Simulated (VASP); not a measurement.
VASP runs on ScTa (space group Pmma) share one base input (PBE GGA, plane waves, VASP's PBE PAW potentials (set 64)) and change the settings named in each case.

**KPOINTS**
```
Regular mesh
0
gamma
4 5 4
```

**POSCAR**
```
ScTa
1
    4.8331720000     0.0000000000     0.0000000000
    0.0000000000     3.1994140000     0.0000000000
    0.0000000000     0.0000000000     4.9345130000
Sc Ta
2 2
Direct
  0.7500000000   0.5000000000   0.3125000000
  0.2500000000   0.5000000000   0.6875000000
  0.7500000000   0.0000000000   0.8125000000
  0.2500000000   0.0000000000   0.1875000000
```

**INCAR**
```
! general
SYSTEM =ScTa
PREC   =Accurate
ENCUT  =300   ! plane-wave cut-off (eV)
LREAL  =.FALSE.
LASPH  =.TRUE.

! electronic loop
EDIFF  =1E-6   ! SCF stop (eV)
NELM   =100   ! most electronic steps
ALGO   =Normal
LMAXMIX=6   ! l cut-off of mixed one-centre charges

! smearing
ISMEAR =0
SIGMA  =0.1   ! width (eV)

! functional
GGA    =PE   ! PBE

! ions
ISIF   =2

! output
LWAVE  =.FALSE.
LCHARG =.FALSE.
```

POTCAR, in this order: Sc_sv Ta_pv (PBE.64 set). Program: vasp_std.

| change | E(σ→0) (eV/atom) | pressure (GPa) | largest force (eV/Å) | −TS (eV) |
|---|---|---|---|---|
| base run | -8.7091 | 7.03 | 1.244 | -0.0166 |
| GGA = PS | -9.2750 | 2.20 | 1.271 | -0.0167 |
| GGA_COMPAT = .FALSE., LNONCOLLINEAR = .TRUE., LSORBIT = .TRUE., MAGMOM = 0.0 0.0 0.0 0.0 0.0 0.0 0.0 0.0 0.0 0.0 0.0 0.0, program vasp_ncl | -9.0823 | 6.92 | 1.200 | -0.0173 |
| KPOINTS 2×2×1 Γ-centred mesh | -8.6522 | 4.52 | 1.007 | -0.0659 |
 Energies of different potentials or functionals have different zeros.  Unless said otherwise, spin-orbit coupling is left out, though it shifts the bands of the heavy elements here. At 300 eV the pressure can carry a Pulay error.

Left out are runs that ran out of time, are held back, or changed the cell or the kind of run, fixed moments of cells without a moment, rows past the twelfth, gaps on odd meshes, pressures of charged cells and columns that move by less than the noise.

The structure was generated: ScTa was put into an ordered model structure, which need not be its known phase. The cell was not relaxed at this level, forces remain on its atoms.
